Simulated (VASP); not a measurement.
**A VASP 6.6.1 single-point calculation on LaAs**

INCAR

```
NSW = 0
PREC = Accurate
ALGO = Damped
IBRION = -1
NBANDS = 15
ISMEAR = -1
TIME = 0.2
LWAVE = .FALSE.
EDIFF = 1E-7
SIGMA = 0.02
LCHARG = .FALSE.
ISIF = 2
GGA = RP
LREAL = .FALSE.
ENCUT = 520
LASPH = .TRUE.
NELM = 120
```

KPOINTS

```
KPOINTS created by Atomic Simulation Environment
0
Gamma
6 6 6
0 0 0
```

POSCAR

```
La As
 1.0000000000000000
     0.0000000000000000    3.3661302446999999    3.4603535442000002
     3.3661302446999999    0.0000000000000000    3.4603535442000002
     3.3661302446999999    3.3661302446999999    0.0000000000000000
 La  As
   1   1
Cartesian
  0.0000000000000000  0.0000000000000000  0.0000000000000000
  1.6830651223499999  1.6830651223499999  1.7301767721000001
```

The recommended PBE PAW datasets give the neutral cell 16 valence electrons.

Command

```
mpirun -np 1 vasp_std
```

Task: Predict the outcome of this run.

Result: It didn't converge.

OSZICAR

```
N       E                     dE             d eps       ncg     rms           ort
DAV:   1     0.205624805080E+03    0.20562E+03   -0.59069E+03   450   0.144E+03
DAV:   2     0.738284004344E+02   -0.13180E+03   -0.99998E+02   450   0.249E+02
DAV:   3     0.168908863007E+02   -0.56938E+02   -0.52885E+02   450   0.168E+02
DAV:   4     0.186066473149E+01   -0.15030E+02   -0.14220E+02   450   0.954E+01
DAV:   5    -0.316767689538E+01   -0.50283E+01   -0.47386E+01   450   0.509E+01
SDA:   6     0.162289234901E+00    0.33300E+01   -0.68261E+01   450   0.341E+02   0.000E+00
DMP:   7    -0.382381995164E+01   -0.39861E+01   -0.22130E+01   450   0.677E+01   0.828E+01
DMP:   8    -0.536188716853E+01   -0.15381E+01   -0.16196E+01   450   0.564E+01   0.473E+01
DMP:   9    -0.668168186786E+01   -0.13198E+01   -0.11851E+01   450   0.330E+01   0.506E+01
DMP:  10    -0.763979477701E+01   -0.95811E+00   -0.81713E+00   450   0.220E+01   0.362E+01
...
DMP: 112    -0.111607183613E+02   -0.55102E-05   -0.52783E-05   450   0.123E-04   0.270E-04
DMP: 113    -0.111607235936E+02   -0.52323E-05   -0.50296E-05   450   0.118E-04   0.257E-04
DMP: 114    -0.111607285789E+02   -0.49853E-05   -0.48153E-05   450   0.114E-04   0.245E-04
DMP: 115    -0.111607333509E+02   -0.47720E-05   -0.46081E-05   450   0.109E-04   0.234E-04
DMP: 116    -0.111607379165E+02   -0.45657E-05   -0.43957E-05   450   0.104E-04   0.224E-04
DMP: 117    -0.111607422708E+02   -0.43543E-05   -0.41614E-05   450   0.972E-05   0.213E-04
DMP: 118    -0.111607463927E+02   -0.41218E-05   -0.39272E-05   450   0.915E-05   0.202E-04
DMP: 119    -0.111607502824E+02   -0.38897E-05   -0.36992E-05   450   0.860E-05   0.190E-04
DMP: 120    -0.111607539464E+02   -0.36640E-05   -0.34901E-05   450   0.813E-05   0.179E-04
   1 F= -.11160754E+02 E0= -.11160754E+02  d E =-.214516E-12
```

Standard output (part)

```
POSCAR found type information on POSCAR LaAs
 POSCAR found :  2 types and       2 ions
 LDA part: xc-table for (Slater+PW92), standard interpolation
 POSCAR, INCAR and KPOINTS ok, starting setup
 WAVECAR not read
 entering main loop
 final diagonalization occupied
|     The electronic self-consistency was not achieved in the given           |
|     number of steps (NELM). The forces and other quantities evaluated       |
|     might not be reliable so examine the results carefully. If you find     |
|     spurious results, we suggest increasing NELM, if you were close to      |
|     convergence or switching to a different ALGO or adjusting the           |
|     density mixing parameters otherwise.                                    |
```

The VASP run behind this (2 atoms in its input) lasted 2.3 min of wall time on one MPI rank of Intel Xeon Platinum 8488C. The host was shared with other jobs, which can slow a run.
